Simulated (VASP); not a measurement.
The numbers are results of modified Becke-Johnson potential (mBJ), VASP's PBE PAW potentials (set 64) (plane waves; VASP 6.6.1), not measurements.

The input files of a VASP run:

**KPOINTS**
```
Regular mesh
0
Gamma
 4 4 4
```

INCAR:
```
SYSTEM  =  Ga2In6As8
PREC  =  Accurate; ENCUT  =  400; LREAL  =  Auto
LASPH  =  T
EDIFF  =  1E-6; NELM  =  200; ALGO  =  Normal
LMAXMIX  =  4; LMIXTAU  =  T
ISMEAR  =  0; SIGMA  =  0.05
METAGGA  =  MBJ
ISIF  =  0
LWAVE  =  F; LCHARG  =  F
```

### POSCAR
```
Ga2In6As8
8.5931520
  0.0000000000   0.7071067702   0.7071067702
  0.7071067702   0.0000000000   0.7071067702
  0.7071067702   0.7071067702   0.0000000000
In As Ga
6 8 2
direct
  0.0000000000   0.0000000000   0.0000000000
  0.0000000000   0.0000000000   0.5000000000
  0.0000000000   0.5000000000   0.0000000000
  0.5000000000   0.0000000000   0.5000000000
  0.5000000000   0.5000000000   0.0000000000
  0.5000000000   0.5000000000   0.5000000000
  0.1403410346   0.1198863218   0.1198863218
  0.1198863218   0.1403410346   0.6198863218
  0.1198863218   0.6198863218   0.1403410346
  0.1198863218   0.6198863218   0.6198863218
  0.6198863218   0.1198863218   0.1198863218
  0.6198863218   0.1198863218   0.6403410346
  0.6198863218   0.6403410346   0.1198863218
  0.6403410346   0.6198863218   0.6198863218
  0.0000000000   0.5000000000   0.5000000000
  0.5000000000   0.0000000000   0.0000000000
```

POTCAR, in this order: In_d As Ga_d (PBE.64 set). Program: vasp_std. Read from the step before: WAVECAR.

Output

File OUTCAR:
```
 ion  position               nearest neighbor table
   1  0.000  0.000  0.000-  11 2.67   9 2.67   8 2.67   7 2.67
   2  0.000  0.000  0.500-  10 2.67   7 2.67  12 2.67   8 2.67
   3  0.000  0.500  0.000-  10 2.67   7 2.67  13 2.67   9 2.67
   4  0.500  0.000  0.500-  11 2.67   8 2.67  14 2.67  12 2.67
   5  0.500  0.500  0.000-  11 2.67   9 2.67  14 2.67  13 2.67
   6  0.500  0.500  0.500-  10 2.67  12 2.67  13 2.67  14 2.67
   7  0.140  0.120  0.120-  16 2.52   3 2.67   2 2.67   1 2.67
   8  0.120  0.140  0.620-  15 2.52   4 2.67   1 2.67   2 2.67
   9  0.120  0.620  0.140-  15 2.52   5 2.67   1 2.67   3 2.67
  10  0.120  0.620  0.620-  15 2.52   3 2.67   6 2.67   2 2.67
  11  0.620  0.120  0.120-  16 2.52   4 2.67   5 2.67   1 2.67
  12  0.620  0.120  0.640-  16 2.52   6 2.67   2 2.67   4 2.67
  13  0.620  0.640  0.120-  16 2.52   6 2.67   3 2.67   5 2.67
  14  0.640  0.620  0.620-  15 2.52   5 2.67   4 2.67   6 2.67
  15  0.000  0.500  0.500-   8 2.52   9 2.52  14 2.52  10 2.52
  16  0.500  0.000  0.000-   7 2.52  12 2.52  13 2.52  11 2.52
  LATTYP: Found a face centered cubic cell.
 ALAT       =    12.1525519132
 Subroutine PRICEL returns following result:
  LATTYP: Found a simple cubic cell.
 ALAT       =     6.0762759566
 Subroutine GETGRP returns: Found 24 space group operations
The static configuration has the point symmetry D_2d.
 The point group associated with its full space group is T_d .
The dynamic configuration has the point symmetry D_2d.
 Subroutine INISYM returns: Found 24 space group operations
 Subroutine IBZKPT returns following result:
 Found      8 irreducible k-points:

 Following reciprocal coordinates:
            Coordinates               Weight
  0.000000  0.000000  0.000000      1.000000
  0.250000  0.000000  0.000000      8.000000
  0.500000  0.000000  0.000000      4.000000
  0.250000  0.250000  0.000000      6.000000
  0.500000  0.250000  0.000000     24.000000
 -0.250000  0.250000  0.000000     12.000000
  0.500000  0.500000  0.000000      3.000000
 -0.250000  0.500000  0.250000      6.000000
   k-points           NKPTS =      8   k-points in BZ     NKDIM =      8   number of bands    NBANDS=     86
   number of dos      NEDOS =    301   number of ions     NIONS =     16
   total plane-waves  NPLWV = 175616
   dimension x,y,z NGX =    56 NGY =   56 NGZ =   56
   dimension x,y,z NGXF=   112 NGYF=  112 NGZF=  112
   ions per type =               6   8   2
   PREC   = accura    normal or accurate (medium, high low for compatibility)
   ISTART =      1    job   : 0-new  1-cont  2-samecut
   ICHARG =      0    charge: 1-file 2-atom 10-const
   ISPIN  =      1    spin polarized calculation?
   LNONCOLLINEAR =      F non collinear calculations
   LSORBIT =      F    spin-orbit coupling
   INIWAV =      1    electr: 0-lowe 1-rand  2-diag
   ENCUT  =  400.0 eV  29.40 Ry    5.42 a.u.  14.01 14.01 14.01*2*pi/ulx,y,z
   NELM   =    200;   NELMIN=  2; NELMDL=  0     # of ELM steps
   EDIFF  = 0.1E-05   stopping-criterion for ELM
   LREAL  =      T    real-space projection
   NLSPLINE    = F    spline interpolate recip. space projectors
   LMAXMIX     =    4 max onsite mixed and CHGCAR
   VOSKOWN=      0    Vosko Wilk Nusair interpolation
   EDIFFG = 0.1E-04   stopping-criterion for IOM
   NSW    =      0    number of steps for IOM
   NBLOCK =      1;   KBLOCK =      1    inner block; outer block
   IBRION =     -1    ionic relax: 0-MD 1-quasi-New 2-CG
   NFREE  =      0    steps in history (QN), initial steepest desc. (CG)
   ISIF   =      0    stress and relaxation
   ISYM   =      2    0-nonsym 1-usesym 2-fastsym
   TEIN   =    0.0    initial temperature
   TEBEG  =    0.0;   TEEND  =   0.0 temperature during run
   SMASS  =  -3.00    Nose mass-parameter (am)
   PSTRESS=    0.0 pullay stress
   NELECT =     144.0000    total number of electrons
   EFERMI =   0.00;   METHOD = LEGACY
   ISMEAR =     0;   SIGMA  =   0.05  broadening in eV -4-tet -1-fermi 0-gaus
   IALGO  =     38    algorithm
...
```

### OSZICAR
```
       N       E                     dE             d eps       ncg     rms          rms(c)
DAV:   1     0.282049752013E+04    0.28205E+04   -0.94253E+00  1806   0.194E+01    0.341E+00
DAV:   2     0.281962760318E+04   -0.86992E+00   -0.10524E+01  1376   0.157E+01    0.844E+00
DAV:   3     0.281860852605E+04   -0.10191E+01   -0.44826E-01  1704   0.323E+00    0.105E+01
DAV:   4     0.282058239316E+04    0.19739E+01   -0.19506E-01  1732   0.299E+00    0.796E+00
DAV:   5     0.282375583224E+04    0.31734E+01   -0.25070E-01  1472   0.269E+00    0.381E+00
DAV:   6     0.282417802815E+04    0.42220E+00   -0.28530E-02  1602   0.732E-01    0.339E+00
DAV:   7     0.282469635232E+04    0.51832E+00   -0.88387E-03  1482   0.316E-01    0.267E+00
DAV:   8     0.282570359904E+04    0.10072E+01   -0.39847E-02  1430   0.682E-01    0.108E+00
DAV:   9     0.282583413242E+04    0.13053E+00   -0.27347E-02  1498   0.574E-01    0.607E-01
DAV:  10     0.282599820078E+04    0.16407E+00   -0.20471E-02  1424   0.405E-01    0.279E-01
DAV:  11     0.282615247913E+04    0.15428E+00   -0.46558E-03  1688   0.237E-01    0.320E-01
DAV:  12     0.282606482890E+04   -0.87650E-01   -0.14948E-03  1604   0.143E-01    0.136E-01
DAV:  13     0.282606411509E+04   -0.71382E-03   -0.15805E-04  2216   0.406E-02    0.187E-01
DAV:  14     0.282606260514E+04   -0.15099E-02   -0.92715E-06  1420   0.845E-03    0.199E-01
DAV:  15     0.282605919303E+04   -0.34121E-02   -0.46652E-07   952   0.332E-03    0.195E-01
DAV:  16     0.282604913230E+04   -0.10061E-01   -0.80205E-05  1426   0.416E-02    0.168E-01
DAV:  17     0.282597740899E+04   -0.71723E-01   -0.11147E-04  1492   0.571E-02    0.587E-02
DAV:  18     0.282596892689E+04   -0.84821E-02   -0.18523E-05  1500   0.181E-02    0.556E-02
DAV:  19     0.282596627041E+04   -0.26565E-02   -0.14040E-06   972   0.489E-03    0.597E-02
DAV:  20     0.282596631573E+04    0.45321E-04   -0.30888E-07   802   0.322E-03    0.597E-02
DAV:  21     0.282596142183E+04   -0.48939E-02   -0.22152E-05  1540   0.293E-02    0.569E-02
DAV:  22     0.282596023245E+04   -0.11894E-02   -0.32536E-06  1158   0.745E-03    0.631E-02
DAV:  23     0.282596851798E+04    0.82855E-02   -0.60368E-05  1360   0.317E-02    0.916E-02
DAV:  24     0.282597043493E+04    0.19169E-02   -0.14867E-05  1142   0.179E-02    0.767E-02
DAV:  25     0.282597419277E+04    0.37578E-02   -0.41017E-06  1136   0.925E-03    0.603E-02
DAV:  26     0.282597788246E+04    0.36897E-02   -0.19039E-06  1022   0.695E-03    0.473E-02
DAV:  27     0.282598037471E+04    0.24923E-02   -0.14230E-06   912   0.430E-03    0.419E-02
DAV:  28     0.282598124642E+04    0.87172E-03   -0.74331E-07   846   0.508E-03    0.463E-02
DAV:  29     0.282598347808E+04    0.22317E-02   -0.72197E-07   778   0.467E-03    0.440E-02
DAV:  30     0.282598360748E+04    0.12940E-03   -0.20118E-07   778   0.286E-03    0.434E-02
DAV:  31     0.282598359708E+04   -0.10405E-04   -0.63324E-08   766   0.115E-03    0.428E-02
DAV:  32     0.282598350415E+04   -0.92926E-04   -0.48460E-08   760   0.127E-03    0.416E-02
DAV:  33     0.282598342940E+04   -0.74751E-04   -0.21950E-07   760   0.422E-03    0.413E-02
DAV:  34     0.282598305712E+04   -0.37228E-03   -0.14723E-07   760   0.252E-03    0.414E-02
DAV:  35     0.282598332440E+04    0.26728E-03   -0.34543E-08   760   0.120E-03    0.418E-02
DAV:  36     0.282598359338E+04    0.26898E-03   -0.14819E-08   760   0.503E-04    0.423E-02
DAV:  37     0.282598358966E+04   -0.37202E-05   -0.37950E-09   760   0.382E-04    0.422E-02
DAV:  38     0.282598316632E+04   -0.42334E-03   -0.38524E-09   760   0.293E-04    0.410E-02
DAV:  39     0.282598263112E+04   -0.53520E-03   -0.10981E-08   760   0.448E-04    0.395E-02
DAV:  40     0.282598110071E+04   -0.15304E-02   -0.75560E-08   760   0.198E-03    0.372E-02
DAV:  41     0.282598101905E+04   -0.81655E-04   -0.20737E-08   760   0.769E-04    0.366E-02
DAV:  42     0.282598149494E+04    0.47588E-03   -0.24985E-08   760   0.130E-03    0.353E-02
DAV:  43     0.282598089578E+04   -0.59916E-03   -0.81603E-08   760   0.305E-03    0.312E-02
DAV:  44     0.282598043709E+04   -0.45869E-03   -0.77342E-08   760   0.187E-03    0.283E-02
DAV:  45     0.282597916646E+04   -0.12706E-02   -0.22408E-07   760   0.386E-03    0.215E-02
DAV:  46     0.282597802389E+04   -0.11426E-02   -0.28090E-07   760   0.278E-03    0.154E-02
DAV:  47     0.282597782357E+04   -0.20033E-03   -0.12672E-07   760   0.143E-03    0.103E-02
DAV:  48     0.282597745006E+04   -0.37350E-03   -0.40793E-08   760   0.152E-03    0.656E-03
DAV:  49     0.282597728109E+04   -0.16897E-03   -0.23652E-08   754   0.106E-03    0.447E-03
DAV:  50     0.282597740481E+04    0.12372E-03   -0.51168E-08   742   0.187E-03    0.411E-03
DAV:  51     0.282597753908E+04    0.13427E-03   -0.34547E-08   742   0.119E-03    0.390E-03
DAV:  52     0.282597784113E+04    0.30204E-03   -0.11455E-08   742   0.686E-04    0.467E-03
DAV:  53     0.282597787338E+04    0.32255E-04   -0.52642E-09   742   0.397E-04    0.508E-03
DAV:  54     0.282597774072E+04   -0.13266E-03   -0.37047E-09   742   0.303E-04    0.450E-03
DAV:  55     0.282597766860E+04   -0.72124E-04   -0.27063E-09   742   0.341E-04    0.385E-03
DAV:  56     0.282597753669E+04   -0.13191E-03   -0.24879E-09   742   0.283E-04    0.314E-03
DAV:  57     0.282597781603E+04    0.27934E-03   -0.63005E-09   742   0.742E-04    0.186E-03
DAV:  58     0.282597772821E+04   -0.87822E-04   -0.28189E-09   742   0.256E-04    0.140E-03
DAV:  59     0.282597767831E+04   -0.49900E-04   -0.25210E-09   742   0.258E-04    0.732E-04
DAV:  60     0.282597758829E+04   -0.90025E-04   -0.15703E-09   742   0.187E-04    0.448E-04
DAV:  61     0.282597758968E+04    0.13978E-05   -0.10389E-09   742   0.173E-04    0.404E-04
DAV:  62     0.282597776871E+04    0.17902E-03   -0.44107E-09   742   0.665E-04    0.395E-04
DAV:  63     0.282597784102E+04    0.72313E-04   -0.27179E-09   742   0.345E-04    0.362E-04
DAV:  64     0.282597788014E+04    0.39119E-04   -0.14212E-09   742   0.187E-04    0.234E-04
DAV:  65     0.282597790403E+04    0.23888E-04   -0.80957E-10   742   0.143E-04    0.199E-04
DAV:  66     0.282597791627E+04    0.12240E-04   -0.56689E-10   742   0.106E-04    0.141E-04
DAV:  67     0.282597788992E+04   -0.26347E-04   -0.42496E-10   742   0.138E-04    0.434E-05
DAV:  68     0.282597786666E+04   -0.23262E-04   -0.34868E-10   742   0.988E-05    0.351E-05
DAV:  69     0.282597784957E+04   -0.17082E-04   -0.25670E-10   742   0.806E-05    0.563E-05
DAV:  70     0.282597784987E+04    0.29314E-06   -0.15792E-10   742   0.709E-05
   1 F= 0.28259778E+04 E0= 0.28259778E+04  d E =-.520182E-11
```

OUTCAR:
```
------------------------ aborting loop because EDIFF is reached ----------------------------------------
  volume of cell :      448.69
      direct lattice vectors                 reciprocal lattice vectors
     0.000000000  6.076275957  6.076275957    -0.082287244  0.082287244  0.082287244
     6.076275957  0.000000000  6.076275957     0.082287244 -0.082287244  0.082287244
     6.076275957  6.076275957  0.000000000     0.082287244  0.082287244 -0.082287244
 POSITION                                       TOTAL-FORCE (eV/Angst)
 -----------------------------------------------------------------------------------
      0.00000      0.00000      0.00000        -0.000000     -0.000000     -0.000000
      3.03814      3.03814      0.00000        -0.000000     -0.000000     -0.000000
      3.03814      0.00000      3.03814        -0.000000     -0.000000     -0.000000
      3.03814      6.07628      3.03814        -0.000000     -0.000000     -0.000000
      3.03814      3.03814      6.07628        -0.000000     -0.000000     -0.000000
      6.07628      6.07628      6.07628        -0.000000     -0.000000     -0.000000
      1.45692      1.58121      1.58121         0.038674     -0.038674     -0.038674
      4.61935      4.49506      1.58121        -0.038674      0.038674     -0.038674
      4.61935      1.58121      4.49506        -0.038674     -0.038674      0.038674
      7.53320      4.49506      4.49506         0.038674      0.038674      0.038674
      1.45692      4.49506      4.49506         0.038674      0.038674      0.038674
      4.61935      7.65749      4.49506        -0.038674     -0.038674      0.038674
      4.61935      4.49506      7.65749        -0.038674      0.038674     -0.038674
      7.53320      7.65749      7.65749         0.038674     -0.038674     -0.038674
      6.07628      3.03814      3.03814        -0.000000     -0.000000     -0.000000
      0.00000      3.03814      3.03814        -0.000000     -0.000000     -0.000000
 -----------------------------------------------------------------------------------
    total drift:                                0.001446      0.001446      0.001445
  FREE ENERGIE OF THE ION-ELECTRON SYSTEM (eV)
  ---------------------------------------------------
  free  energy   TOTEN  =      2825.9778498677 eV

  energy  without entropy=     2825.9778498677  energy(sigma->0) =     2825.97784987

     CMBJ =    1.0000

     CMBJA=   -0.0120

     CMBJB=    1.0230

     CMBJE=    0.5000

    CMBJ =    1.2273
```
(Selected blocks of OUTCAR.)

File OUTCAR:
```
 val. band max:        3.8039169322   @ k =   0.0000   0.0000   0.0000

 cond. band min:       4.2779831094   @ k =   0.0000   0.0000   0.0000


 Fermi energy:         4.0643512745

 k-point     1 :       0.0000    0.0000    0.0000
  band No.  band energies     occupation
      1     -11.2081      2.00000
      2     -11.2080      2.00000
      3     -11.2076      2.00000
      4     -11.2036      2.00000
      5     -11.2036      2.00000
      6     -11.2032      2.00000
      7     -11.1063      2.00000
      8     -11.1063      2.00000
      9     -11.1062      2.00000
     10     -11.1062      2.00000
     11     -10.9703      2.00000
     12     -10.9681      2.00000
     13     -10.9680      2.00000
     14     -10.9680      2.00000
     15     -10.9284      2.00000
     16     -10.9284      2.00000
     17     -10.9283      2.00000
     18     -10.8635      2.00000
     19     -10.8634      2.00000
     20     -10.8634      2.00000
     21     -10.8594      2.00000
     22     -10.8594      2.00000
     23     -10.8591      2.00000
     24     -10.8473      2.00000
     25     -10.8472      2.00000
     26     -10.8288      2.00000
     27     -10.8287      2.00000
     28     -10.8286      2.00000
     29     -10.8026      2.00000
     30     -10.7766      2.00000
     31     -10.7766      2.00000
     32     -10.7766      2.00000
     33     -10.7681      2.00000
     34     -10.7681      2.00000
     35     -10.7523      2.00000
     36     -10.7523      2.00000
     37     -10.7348      2.00000
     38     -10.7348      2.00000
     39     -10.7348      2.00000
     40     -10.7189      2.00000
     41      -7.6090      2.00000
     42      -6.3728      2.00000
     43      -6.2764      2.00000
     44      -6.2764      2.00000
     45      -6.2764      2.00000
     46      -5.7901      2.00000
     47      -5.7900      2.00000
     48      -5.7900      2.00000
     49      -2.1033      2.00000
     50      -1.7636      2.00000
     51      -1.3993      2.00000
...
```

mBJ is a potential without an energy functional, so only the levels count. Unless said otherwise, spin-orbit coupling is left out, though it shifts the bands of the heavy elements here.

The cell's shape comes from a PBE relaxation.
